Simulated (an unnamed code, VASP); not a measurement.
# Cross-check of HfO2 between VASP and the unnamed code

One calculation is typed for both programs; each brings its own data sets. How far apart do they land? The cell is taken from a series of runs on this material, whose earlier steps may have relaxed, scaled, displaced or heated it; both programs get it as it stands.

Method: plane waves, with VASP 6.6.1 beside it; LDA, in the unnamed code.

## (1) Set-up

The cell holds 3 atoms: 1 Hf and 2 O. Its edges and angles: a = 3.240 Å, b = 3.240 Å, c = 20.000 Å, α = 90.0°, β = 90.0°, γ = 120.0°. Vacuum lies along c.

Structure file:

```cif
data_structure
_symmetry_space_group_name_H-M 'P 1'
_symmetry_Int_Tables_number 1
_cell_length_a 3.2400
_cell_length_b 3.2400
_cell_length_c 20.0000
_cell_angle_alpha 90.000
_cell_angle_beta 90.000
_cell_angle_gamma 120.000
_cell_volume 181.82
loop_
_atom_site_label
_atom_site_type_symbol
_atom_site_fract_x
_atom_site_fract_y
_atom_site_fract_z
_atom_site_occupancy
Hf1 Hf 0.00000 0.00000 0.50000 1
O2 O 0.33333 0.66667 0.55635 1
O3 O 0.66667 0.33333 0.44365 1
```

## (2) VASP: single point, LDA

With cell and atoms fixed, the geometry can't cause a difference; cores, projectors, grids and the points listed under the comparison can.

Lines of VASP's logs that name or quote its potential files are left out.

Contents of INCAR:

```
SYSTEM = HfO2
PREC = Accurate
ENCUT = 520
EDIFF = 1E-06
NELM = 120
ISMEAR = 0
SIGMA = 0.1
LREAL = .FALSE.
ALGO = Normal
GGA = PW92
NBANDS = 17
LASPH = .TRUE.
LORBIT = 11
LWAVE = .FALSE.
LCHARG = .FALSE.
ISIF = 2
LDIPOL = .TRUE.
IDIPOL = 3
DIPOL = 0.5 0.5 0.5
LVHAR = .TRUE.
GGA_COMPAT = .FALSE.
EFERMI = MIDGAP
NELMDL = -8
```

Contents of POSCAR:

```
HfO2
1.0
    3.2400000000      0.0000000000      0.0000000000
   -1.6200000000      2.8059200000      0.0000000000
    0.0000000000      0.0000000000     20.0000000000
Hf O
1 2
Direct
    0.0000000000      0.0000000000      0.5000000000
    0.3333333333      0.6666666667      0.5563500000
    0.6666666667      0.3333333333      0.4436500000
```

Contents of KPOINTS:

```
Automatic mesh
0
Gamma
6 6 1
0 0 0
```

Potentials, in the order of the species: Hf_pv and O (LDA family, release 64).

Launch:

```
> mpirun -np 1 vasp_std
```

Numbers of over 12 decimals in the logs are rounded to 6 here.

What it wrote:

```text
[banner, memory and clock lines left out]
running    1 mpi-ranks, on    1 nodes
 distrk:  each k-point on    1 cores,    1 groups
 distr:  one band on    1 cores,    1 groups

 POSCAR found type information on POSCAR HfO
 POSCAR found :  2 types and       3 ions
|                                                                             |
|               ----> ADVICE to this user running VASP <----                  |
|                                                                             |
|     You enforced a specific xc type in the INCAR file but a different       |
|     [... a line on the potential file left out ...]
|     I HOPE YOU KNOW WHAT YOU ARE DOING!                                     |
|                                                                             |

 LDA part: xc-table for (Slater(with rela. corr.)+PW92), standard interpolation
 POSCAR, INCAR and KPOINTS ok, starting setup
 FFT: planning ... GRIDC
 FFT: planning ... GRID_SOFT
 FFT: planning ... GRID
 WAVECAR not read
 entering main loop
       N       E                     dE             d eps       ncg     rms          rms(c)
DAV:   1     0.128649396261E+03    0.12865E+03   -0.11105E+04   294   0.101E+03
DAV:   2    -0.201307252080E+02   -0.14878E+03   -0.14481E+03   319   0.226E+02
DAV:   3    -0.365028629234E+02   -0.16372E+02   -0.16312E+02   312   0.758E+01
DAV:   4    -0.367403774542E+02   -0.23751E+00   -0.23672E+00   322   0.995E+00
DAV:   5    -0.367444496049E+02   -0.40722E-02   -0.40707E-02   339   0.116E+00
DAV:   6    -0.367445775406E+02   -0.12794E-03   -0.12792E-03   330   0.190E-01
DAV:   7    -0.367445825067E+02   -0.49661E-05   -0.49646E-05   324   0.342E-02
DAV:   8    -0.367445827088E+02   -0.20206E-06   -0.20204E-06   324   0.690E-03    0.472E+01
DAV:   9    -0.319511389587E+02    0.47934E+01   -0.30730E+01   269   0.332E+01    0.451E+01
DAV:  10    -0.316079910012E+02    0.34315E+00   -0.19582E+00   270   0.965E+00    0.324E+01
DAV:  11    -0.315351404252E+02    0.72851E-01   -0.44995E-01   324   0.561E+00    0.946E+00
DAV:  12    -0.315058320377E+02    0.29308E-01   -0.72799E-02   288   0.191E+00    0.163E+00
DAV:  13    -0.315056547680E+02    0.17727E-03   -0.37450E-03   362   0.425E-01    0.680E-01
DAV:  14    -0.315057101628E+02   -0.55395E-04   -0.93758E-05   290   0.626E-02    0.219E-01
DAV:  15    -0.315059026694E+02   -0.19251E-03   -0.11354E-04   287   0.552E-02    0.113E-01
DAV:  16    -0.315060506118E+02   -0.14794E-03   -0.35314E-05   319   0.321E-02    0.390E-02
DAV:  17    -0.315063616678E+02   -0.31106E-03   -0.58596E-05   295   0.310E-02    0.683E-02
DAV:  18    -0.315064094619E+02   -0.47794E-04   -0.28445E-06   328   0.921E-03    0.771E-03
DAV:  19    -0.315064878581E+02   -0.78396E-04   -0.40320E-06   302   0.744E-03    0.132E-02
DAV:  20    -0.315065031713E+02   -0.15313E-04   -0.35660E-07   279   0.224E-03    0.678E-03
DAV:  21    -0.315065222672E+02   -0.19096E-04   -0.14855E-06   261   0.390E-03    0.109E-03
DAV:  22    -0.315065247019E+02   -0.24347E-05   -0.69624E-08   264   0.104E-03    0.169E-03
DAV:  23    -0.315065298614E+02   -0.51596E-05   -0.27673E-07   272   0.146E-03    0.384E-04
DAV:  24    -0.315065305994E+02   -0.73801E-06   -0.16416E-08   259   0.446E-04
   1 F= -.31506531E+02 E0= -.31506531E+02  d E =-.181715-163
```

From OUTCAR (step 2):

```text
ion  position               nearest neighbor table
   1  0.000  0.000  0.500-   2 2.18   3 2.18   3 2.18   2 2.18   3 2.18   2 2.18
   2  0.333  0.667  0.556-   1 2.18   1 2.18   1 2.18
   3  0.667  0.333  0.444-   1 2.18   1 2.18   1 2.18

  LATTYP: Found a hexagonal cell.
 ALAT       =     3.2400000000
 C/A-ratio  =     6.1728395062

 Subroutine GETGRP returns: Found 12 space group operations
 (whereof 12 operations were pure point group operations)

The static configuration has the point symmetry D_3d.

 Found      7 irreducible k-points:

   k-points           NKPTS =      7   k-points in BZ     NKDIM =      7   number of bands    NBANDS=     17

   dimension x,y,z NGX =    24 NGY =   24 NGZ =  150
   dimension x,y,z NGXF=    48 NGYF=   48 NGZF=  300

   ENCUT  =  520.0 eV  38.22 Ry    6.18 a.u.   6.02  6.02 37.19*2*pi/ulx,y,z

   NELECT =      22.0000    total number of electrons

 k-points in reciprocal lattice and weights: Automatic mesh
   0.00000000  0.00000000  0.00000000       0.028
   0.16666667  0.00000000  0.00000000       0.167
   0.33333333  0.00000000  0.00000000       0.167
   0.50000000  0.00000000  0.00000000       0.083
   0.16666667  0.16666667  0.00000000       0.167
   0.33333333  0.16666667  0.00000000       0.333
   0.33333333  0.33333333  0.00000000       0.056

 dipolmoment           0.000000      0.000000      0.000000 electrons x Angstroem

 average (electrostatic) potential at core
       1 -47.8452       2 -80.5933       3 -80.5933

 E-fermi :  -4.7440

 k-point     1 :       0.0000    0.0000    0.0000
  band No.  band energies     occupation
    ...
      7      -9.3963      2.00000
      8      -9.3963      2.00000
      9      -7.1056      2.00000
     10      -6.8090      2.00000
     11      -6.8090      2.00000
     12      -1.9748      0.00000
     13      -1.9748      0.00000
     14      -1.2822      0.00000
     15      -0.3024      0.00000
     16       1.4525      0.00000
    ...

 k-point     2 :       0.1667    0.0000    0.0000
  band No.  band energies     occupation
    ...
      7      -9.3874      2.00000
      8      -9.1549      2.00000
      9      -7.7685      2.00000
     10      -7.1108      2.00000
     11      -6.7738      2.00000
     12      -2.2221      0.00000
     13      -1.4157      0.00000
     14      -0.8147      0.00000
     15       0.2306      0.00000
     16       1.1823      0.00000
    ...

 k-point     3 :       0.3333    0.0000    0.0000
  band No.  band energies     occupation
    ...
      7      -8.9527      2.00000
      8      -8.8330      2.00000
      9      -8.1204      2.00000
     10      -7.3869      2.00000
     11      -6.8281      2.00000
     12      -2.6188      0.00000
     13      -0.5657      0.00000
     14      -0.3411      0.00000
     15       1.2442      0.00000
     16       2.5642      0.00000
    ...

  Total       -5.9212056     -5.9211959     -7.3183545     -0.0000000     -0.0000000     -0.0000000
  in kB      -52.1759585    -52.1758727    -64.4872315     -0.0000000     -0.0000000     -0.0000000
  external PRESSURE =     -56.2796875 kB  Pullay stress =       0.0000000 kB

  energy-cutoff  :      520.00
  volume of cell :      181.82
      direct lattice vectors                 reciprocal lattice vectors
     3.240000000  0.000000000  0.000000000     0.308641975  0.178194674  0.000000000
    -1.620000000  2.805920000  0.000000000     0.000000000  0.356389348  0.000000000
     0.000000000  0.000000000 20.000000000     0.000000000  0.000000000  0.050000000

 POSITION                                       TOTAL-FORCE (eV/Angst)
 -----------------------------------------------------------------------------------
      0.00000      0.00000     10.00000         0.000000     -0.000000      0.000000
     -0.00000      1.87061     11.12700         0.000000      0.000000     -3.227709
      1.62000      0.93531      8.87300        -0.000000      0.000000      3.227709
 -----------------------------------------------------------------------------------
    total drift:                                0.000000      0.000000      0.000000

  FREE ENERGIE OF THE ION-ELECTRON SYSTEM (eV)
  ---------------------------------------------------
  free  energy   TOTEN  =       -31.5065305994 eV

  energy  without entropy=      -31.5065305994  energy(sigma->0) =      -31.50653060

 vacuum level on the upper side and lower side of the slab         2.176         2.176

 total charge
# of ion       s       p       d       tot
------------------------------------------
    1        0.299   6.572   1.398   8.269
    2        1.555   3.405   0.000   4.960
    3        1.555   3.405   0.000   4.960
--------------------------------------------------
tot          3.410  13.382   1.398  18.189

[... 3 further parts left out ...]
```

The run ends at a pressure of -5.63 GPa, with forces up to 3.2 eV/Å.

## (3) the unnamed code: single point, LDA

The unnamed code runs on its default PAW (the set named soft_2) files.

The same cell, functional (in two slightly different forms), mesh and smearing now go to the unnamed code, which takes its cutoff from its data sets.

Contents of input.yaml:

```yaml
crystal:
  lattice:
    - [3.24, 0.0, 0.0]
    - [-1.62, 2.80592, 0.0]
    - [0.0, 0.0, 20.0]
  atoms:
    - { symbol: Hf, position: [0.0, 0.0, 0.5] }
    - { symbol: O, position: [0.333333, 0.666667, 0.55635] }
    - { symbol: O, position: [0.666667, 0.333333, 0.44365] }
  periodic: [true, true, false]
kpoints:
  mp_grid: { grid: [6, 6, 1] }
hamiltonian:
  xc: lda
scf:
  occupations: { method: gaussian, width: 0.1 }
output:
  forces: true
  stress: true
  eigenvalues: true
```

Launch:

```
> dft run input.yaml --threads 4 --pin off --max-ram 14336MiB --backend cpu --events-out ev --progress --plain --runs-dir out
```

What it wrote:

```text
Warning: crystal.periodic: the lattice vector that does not repeat stood 0.000° off the slab's normal, 20.000 Å along it as the deck builds it. The run solves the slab on a vector along the normal, 28.308 Å long, with every atom where it was (on the deck's vector they left 17.75 Å outside them, and the widest stretch free of ions among them is 1.13 Å). A fractional position that the run reports is one of the run's ce [...]
Warning: the atoms were moved onto the symmetric positions of the space group found under crystal.symmetry.tolerance 1.0e-5 (fractional; no operation is sought that the atoms, as they stand in a round, miss by more than twice it, and no atom is moved by as much as it), and the run uses the moved positions. Before a round's move an operation carried an atom to 3.24e-6 Å from where it should land, the largest such dist [...]
crystal.periodic: the lattice vector that does not repeat stood 0.000° off the slab's normal, 20.000 Å along it as the deck builds it. The run solves the slab on a vector along the normal, 28.308 Å long, with every atom where it was (on the deck's vector they left 17.75 Å outside them, and the widest stretch free of ions among them is 1.13 Å). A fractional position that the run reports is one of the run's cell, which [...]
Engine: dft, x86_64-unknown-linux-gnu
Pseudopotentials: kind: paw
Pseudopotential: Hf, paw, valence charge 26, recommended cutoff 420 eV (normal), Hf.paw
Pseudopotential: O, paw, valence charge 6, recommended cutoff 420 eV (normal), O.paw
Functional definition: SPW92
  exchange = slater_x
  correlation = pw_c
Crystal: 3 atoms, lattice volume = 257.353 Å³
Basis set: ecut = 420 eV, 5147 PW (Γ)
Bands: 23, of which v1, the nominal top of the filled ones, is band 19 counted from 1 (18 counted from 0)
Symmetry: 12 space group operations
Space group: P-3m1 (ITA 164), of the structure as read, at distance tolerance 6.4e-5 Å
k-points: 7 of 36
Non-local potential: Hf, projectors of the file, l = 0: 3, l = 1: 2, l = 2: 2, l = 3: 3
Non-local potential: O, projectors of the file, l = 0: 2, l = 1: 2, l = 2: 1
PAW form: soft (Blöchl's): semilocal exchange-correlation on the pseudo side does not see the compensation charge
PAW frozen core: Hf, regenerated for the run's functional, and the local potential with it (the file was generated under x = pbe(κ = 0.804, μ = 0.219515), c = pbe(β = 0.066725))
PAW frozen core: O, regenerated for the run's functional, and the local potential with it (the file was generated under x = pbe(κ = 0.804, μ = 0.219515), c = pbe(β = 0.066725))
PAW one-centre angular grid: Hf, 590 points (default); XC on 64 Gauss nodes
PAW one-centre angular grid: O, 110 points (default); XC on 64 Gauss nodes
Initial density: superposition of atomic densities (neutral atoms: chi_scale 0, normalization atom), corrected by the library's trained network
Initial wavefunctions: pseudopotential atomic-orbital guess
Functional: x = slater, c = lda
SCF iter   1: F=—  HF=-16591.535832 eV  |F-HF|=—  |Δ(HF+E_count)|=         —  Δρ=8.65e-3  dr2=2.13e-1  ethr=1.77e-3  ⟨swp⟩=10.7  Hψ=1132  notcnv=0
preconditioner: auto → none  [insulator: Δε(μ)=3.609 eV  Ē_g=17.249 eV  σ=0.100 eV  W_gap=1.00  n_scr=16 (ndim 8)  ℏωp=13.9 eV  f_vac=0.821  D(μ)=0.00/eV (n_scr^D=0)  ε∞_Penn≈1.6]
SCF iter   2: F=—  HF=-16591.544196 eV  |F-HF|=—  |Δ(HF+E_count)|=   8.36e-3  Δρ=9.73e-3  dr2=2.34e-1  ethr=5.62e-4  ⟨swp⟩=3.1  Hψ=409  notcnv=0
SCF iter   3: F=—  HF=-16591.490342 eV  |F-HF|=—  |Δ(HF+E_count)|=   5.39e-2  Δρ=1.14e-3  dr2=1.39e-3  ethr=5.62e-4  ⟨swp⟩=3.0  Hψ=357  notcnv=0
SCF iter   4: F=—  HF=-16591.491111 eV  |F-HF|=—  |Δ(HF+E_count)|=   7.69e-4  Δρ=3.64e-4  dr2=3.04e-4  ethr=3.66e-6  ⟨swp⟩=3.6  Hψ=426  notcnv=0
SCF iter   5: F=—  HF=-16591.491034 eV  |F-HF|=—  |Δ(HF+E_count)|=   7.77e-5  Δρ=1.17e-4  dr2=2.18e-5  ethr=7.99e-7  ⟨swp⟩=3.1  Hψ=353  notcnv=0
SCF iter   6: F=—  HF=-16591.491047 eV  |F-HF|=—  |Δ(HF+E_count)|=   1.32e-5  Δρ=8.39e-5  dr2=1.65e-5  ethr=5.75e-8  ⟨swp⟩=3.6  Hψ=390  notcnv=0
SCF iter   7: F=-16591.491042 eV  HF=-16591.491042 eV  |F-HF|=2.42e-9  |Δ(HF+E_count)|=   4.53e-6  Δρ=2.96e-6  dr2=1.14e-8  ethr=2.63e-10  ⟨swp⟩=13.6  Hψ=1400  notcnv=0
SCF 1 converged in 7 iterations: F = -16591.491042 eV  dr2 = 1.14e-8
  greatest PAW one-centre occupation: 0.999 electrons in one spin orbital (limit 2), on the Hf atom at site 0 (counted from 0), in its partial waves of l = 3
SCF converged after 7 iterations
Free energy (F): -16591.491042 eV
Harris-Foulkes:  -16591.491042 eV  (|F-HF|=2.42e-9)
Internal energy: -16591.491042 eV  (E = F + TS)
E sigma→0 (E₀):  -16591.491042 eV
Fermi energy:    -6.880206 eV
--- Per-component energies (eV) ---
  E_band       = -855.844113
  E_kinetic    = 760.223819
  E_local      = -94726.571629  (includes V_loc(G=0)·N_el)
  E_nonlocal   = -1132.971018
  E_hartree    = 46672.836609
  E_xc         = -439.077338
  E_vxc        = -448.570571  (∫ρ·V_xc dr)
  E_paw        = -6977.386645  (= ΣΔE_a)
  E_vpaw       = 1346.375190  (= ΣTr[D̂ρ^β])
  E_aug_tail   = 0.004933  (compensation charges beyond the density's cutoff)
  E_ewald      = 39248.799140
  E_core_change = 2.651086  (= ΣΔE_core)
  E_smearing   = -0.000000  (= −TS)
  E_closure    = 0.000000  (closes the sum)
  Σ components = -16591.491042   (vs F -16591.491042, Δ=0.00e0)
--- Forces (eV/Å), atoms counted from 1 ---
  atom   1  Hf     0.00000000    -0.00000000     0.00000000
  atom   2  O     -0.00000000    -0.00000000    -3.06964080
  atom   3  O      0.00000000     0.00000000     3.06964080
  max |Σ_I F_I| component: 4.44e-16 eV/Å
--- 2D stress c σ (N/m, compression-positive) ---
       -9.566213       0.000000       0.000000
        0.000000      -9.566213       0.000000
        0.000000       0.000000       0.000000
  P = ½ c Tr σ = -9.5662 N/m
--- Band table (eV; the first three rows and the last of 7) ---
  k-point 0: bands = [... 15 lower, -11.5495, -9.2134, -8.9160, -8.9160, -4.0903, -4.0903, -3.4501, -2.4457]
  k-point 1: bands = [... 15 lower, -11.3032, -9.8861, -9.2281, -8.8957, -4.3428, -3.5283, -2.9472, -1.9396]
  k-point 2: bands = [... 15 lower, -10.9831, -10.2770, -9.5162, -8.9670, -4.7500, -2.6849, -2.4499, -0.8949]
  k-point 6: bands = [... 15 lower, -11.3284, -9.9018, -9.9018, -9.5139, -3.6543, -3.1010, -3.1010, 0.5146]
```

The job ended after 0.82 s (4 threads of AMD EPYC 7R13 (Zen 3), shared host; peak memory 0.52 GiB).

## (4) Comparison

Known differences besides the potentials themselves: the unnamed code cuts the interaction across the vacuum, VASP repeats the sheet with a dipole correction (LDIPOL); the data sets hold 38 valence electrons in the unnamed code (on its default PAW (the set named soft_2) files) and 22 in VASP; the cutoff is 420 eV in the unnamed code and 520 eV in VASP; VASP's log shows a relativistic correction to its local exchange, the unnamed code's none. Total energies have different zeros and are not compared.

Both answers:

| quantity | unnamed code | VASP | difference |
| --- | --- | --- | --- |
| gap on the k mesh (eV) | 3.864 | 3.861 | +0.003 |

Forces (eV/Å; atoms numbered as in POSCAR):

| atom | unnamed code x, y, z | VASP x, y, z |
| --- | --- | --- |
| Hf1 | 0.000, 0.000, 0.000 | 0.000, 0.000, 0.000 |
| O2 | 0.000, 0.000, -3.070 | 0.000, 0.000, -3.228 |
| O3 | 0.000, 0.000, 3.070 | 0.000, 0.000, 3.228 |

The forces differ by 75 meV/Å r.m.s., which is 4.9 % of the r.m.s. force of 1.522 eV/Å (both taken over all components). A gap on the mesh is an upper bound, since the band edges may lie between its points; neither run holds spin-orbit coupling, which can move the band edges of a compound of Hf. Where the cell holds vacuum, a pressure given here is an average over it and none of the material.

## (5) What the set-up changes

Further runs change the set-up of one program: the unnamed code's method, potentials or start, or VASP's data sets, cutoff or form of LDA. The table gives the unnamed code less VASP for each quantity, since a change that brings one quantity closer may part another.

| run | r.m.s. force difference (meV/Å) | gap on the k mesh (eV) |
| --- | --- | --- |
| as above | 75 | 0.0026 |
| VASP with the data sets Hf_sv and O | 45 | 1.0e-3 |

## (6) What came out

```
r.m.s. force difference (single point, LDA) : 4.9 % of the r.m.s. force
```

The r.m.s. force difference is 4.9 % of the r.m.s. force (single point, LDA), beyond the 3 % picked in this series as the mark of a large difference. The data sets hold unlike numbers of valence electrons (38 in the unnamed code and 22 in VASP), so part of the differences may come from the potentials. Single point, LDA, VASP with the data sets Hf_sv and O: r.m.s. force difference goes from 75 to 45 meV/Å; the difference in gap on the k mesh goes from 0.0026 to 1.0e-3 eV. How closely two codes agree says nothing of how well the functional describes the real material.

[Lines on the potential files, build, host, timing and source positions are cut from VASP's logs without a mark.]

[Logs are printed without paths, hosts, clocks, repeated set-up lines and the standing remarks that a program may print on its own settings, such as how far it seeks lower states.]

[Hosts, paths, dates, database ids (printed as entryN), source tags and the programs' standing remarks are cut or masked in the printed files.]

[VASP runs that did not converge can be left out without a line of their own.]
